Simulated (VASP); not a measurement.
Method: PBE GGA, VASP's PBE PAW potentials (set 64) (plane waves; VASP 6.6.1).

A VASP calculation is set up with these files.

**KPOINTS**
```
K-points
0
G
  9 9 9
0 0 0
```

**POSCAR**
```
AlCo
1
    2.7951530000     0.0000000000     0.0000000000
    0.0000000000     2.7951530000     0.0000000000
    0.0000000000     0.0000000000     2.7951530000
Al Co
1 1
Direct
  0.0000000000   0.0000000000   0.0000000000
  0.5000000000   0.5000000000   0.5000000000
```

### INCAR
```
SYSTEM  =  AlCo
PREC  =  Accurate; ENCUT  =  300; LREAL  =  .FALSE.
LASPH  =  .TRUE.
EDIFF  =  1E-6; NELM  =  100; ALGO  =  Normal
LMAXMIX  =  4
ISMEAR  =  0; SIGMA  =  0.272
GGA  =  PE
ISIF  =  2
LWAVE  =  .FALSE.; LCHARG  =  .FALSE.
```

POTCAR, in this order: Al Co (PBE.64 set). Program: vasp_std.

Output

**OSZICAR**
```
       N       E                     dE             d eps       ncg     rms          rms(c)
DAV:   1     0.216559569607E+02    0.21656E+02   -0.39115E+03   732   0.834E+02
DAV:   2    -0.129524474106E+02   -0.34608E+02   -0.31529E+02   712   0.151E+02
DAV:   3    -0.136183683507E+02   -0.66592E+00   -0.66340E+00   842   0.268E+01
DAV:   4    -0.136274313784E+02   -0.90630E-02   -0.90617E-02   840   0.296E+00
DAV:   5    -0.136276646932E+02   -0.23331E-03   -0.23332E-03   788   0.443E-01    0.128E+01
DAV:   6    -0.158451320080E+02   -0.22175E+01   -0.66307E+01   768   0.117E+02    0.161E+01
DAV:   7    -0.119813976395E+02    0.38637E+01   -0.29504E+01   770   0.740E+01    0.187E+00
DAV:   8    -0.119677400491E+02    0.13658E-01   -0.18709E-01   728   0.367E+00    0.111E+00
DAV:   9    -0.119535212639E+02    0.14219E-01   -0.44702E-02   824   0.281E+00    0.266E-01
DAV:  10    -0.119531972188E+02    0.32405E-03   -0.97695E-04   854   0.427E-01    0.144E-01
DAV:  11    -0.119531811437E+02    0.16075E-04   -0.31578E-05   976   0.632E-02    0.101E-02
DAV:  12    -0.119531800373E+02    0.11064E-05   -0.41048E-06   740   0.244E-02    0.544E-03
DAV:  13    -0.119531800339E+02    0.33200E-08   -0.14936E-07   358   0.423E-03
   1 F= -.11953180E+02 E0= -.11940757E+02  d E =-.248465E-01
```

### OUTCAR
```
------------------------ aborting loop because EDIFF is reached ----------------------------------------
  FORCE on cell =-STRESS in cart. coord.  units (eV):
  Direction    XX          YY          ZZ          XY          YZ          ZX
  --------------------------------------------------------------------------------------
  Total        1.6864388      1.6864388      1.6864388     -0.0000000      0.0000000      0.0000000
  in kB      123.7269833    123.7269833    123.7269833     -0.0000000      0.0000000      0.0000000
  external PRESSURE =     123.7269833 kB  Pullay stress =       0.0000000 kB
  volume of cell :       21.84
      direct lattice vectors                 reciprocal lattice vectors
     2.795153000  0.000000000  0.000000000     0.357762169  0.000000000  0.000000000
     0.000000000  2.795153000  0.000000000     0.000000000  0.357762169  0.000000000
     0.000000000  0.000000000  2.795153000     0.000000000  0.000000000  0.357762169
 POSITION                                       TOTAL-FORCE (eV/Angst)
 -----------------------------------------------------------------------------------
      0.00000      0.00000      0.00000         0.000000      0.000000      0.000000
      1.39758      1.39758      1.39758         0.000000      0.000000      0.000000
 -----------------------------------------------------------------------------------
    total drift:                                0.000000      0.000000      0.000000
  FREE ENERGIE OF THE ION-ELECTRON SYSTEM (eV)
  ---------------------------------------------------
  free  energy   TOTEN  =       -11.9531800339 eV

  energy  without entropy=      -11.9283335562  energy(sigma->0) =      -11.94075680
```
(Selected blocks of OUTCAR.)

At this cut-off the stress carries a Pulay error, which pulls relaxed volumes low.

The structure comes from a computed database's AlCo entry; how it stands against other phases isn't given here. The cell was scaled from that entry's and is compressed, hence the large positive pressure; it was not relaxed. The run is not spin-polarised, so no magnetic state was tried.
